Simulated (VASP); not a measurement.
Calculation: r2SCAN meta-GGA, VASP's PBE PAW potentials (set 64) (plane waves; VASP).

A VASP calculation is set up with these files.

File POSCAR:
```
Sb
1
   -4.0459435972     4.0459435972     2.0387705503
    4.0459435972    -4.0459435972     2.0387705503
    4.0459435972     4.0459435972    -2.0387705503
Sb
4
Direct
  0.3483260929   0.1516739071   0.5000000000
  0.6516739071   0.8483260929   0.5000000000
  0.1516739071   0.6516739071   0.8033478144
  0.8483260929   0.3483260929   0.1966521856
```

**KPOINTS**
```
Regular mesh
0
gamma
  8 8 8
0 0 0
```

**INCAR**
```
ALGO  =  Normal
EDIFF  =  1E-6
EDIFFG  =  -0.02
ENCUT  =  400
IBRION  =  2
ISIF  =  3
ISMEAR  =  1
LASPH  =  .TRUE.
LCHARG  =  .FALSE.
LMAXMIX  =  4
LMIXTAU  =  .TRUE.
LREAL  =  .FALSE.
LWAVE  =  .FALSE.
METAGGA  =  R2SCAN
NELM  =  100
NSW  =  60
PREC  =  Accurate
SIGMA  =  0.1
SYSTEM  =  Sb
```

POTCAR, in this order: Sb (PBE.64 set). Program: vasp_std.

Unless said otherwise, spin-orbit coupling is left out, though it shifts the bands of the heavy elements here.

Question: Estimate the energy per atom (σ→0), volume per atom, band gap (on the k-mesh).

Answer: 
| Property | Value |
|---|---|
| energy per atom (σ→0) | -25364 meV/atom |
| band gap (on the k-mesh) | none (metal, semimetal or under 0.01 eV) |
| volume per atom | 33.28 Å³/atom |

File OSZICAR:
```
...
DAV:   1    -0.101454517399E+03   -0.22353E-03   -0.66062E-03  1862   0.417E-01    0.604E-02
DAV:   2    -0.101454463695E+03    0.53704E-04   -0.23012E-04  1856   0.931E-02    0.359E-02
DAV:   3    -0.101454410194E+03    0.53501E-04   -0.11947E-04  1892   0.537E-02    0.621E-03
DAV:   4    -0.101454413856E+03   -0.36614E-05   -0.37778E-06  1850   0.178E-02    0.529E-03
DAV:   5    -0.101454412723E+03    0.11327E-05   -0.19291E-06  1244   0.165E-02    0.124E-03
DAV:   6    -0.101454415364E+03   -0.26413E-05   -0.25014E-06  1332   0.182E-02    0.403E-04
DAV:   7    -0.101454416164E+03   -0.79950E-06   -0.43681E-07   862   0.730E-03
   2 F= -.10145442E+03 E0= -.10145495E+03  d E =-.122019E-03
```

The structure comes from a computed database's Sb entry (I4/mcm); how it stands against other phases isn't given here. This run relaxes it. Symmetry was kept, so distortions that lower it aren't found. The start is the result of an earlier pass.
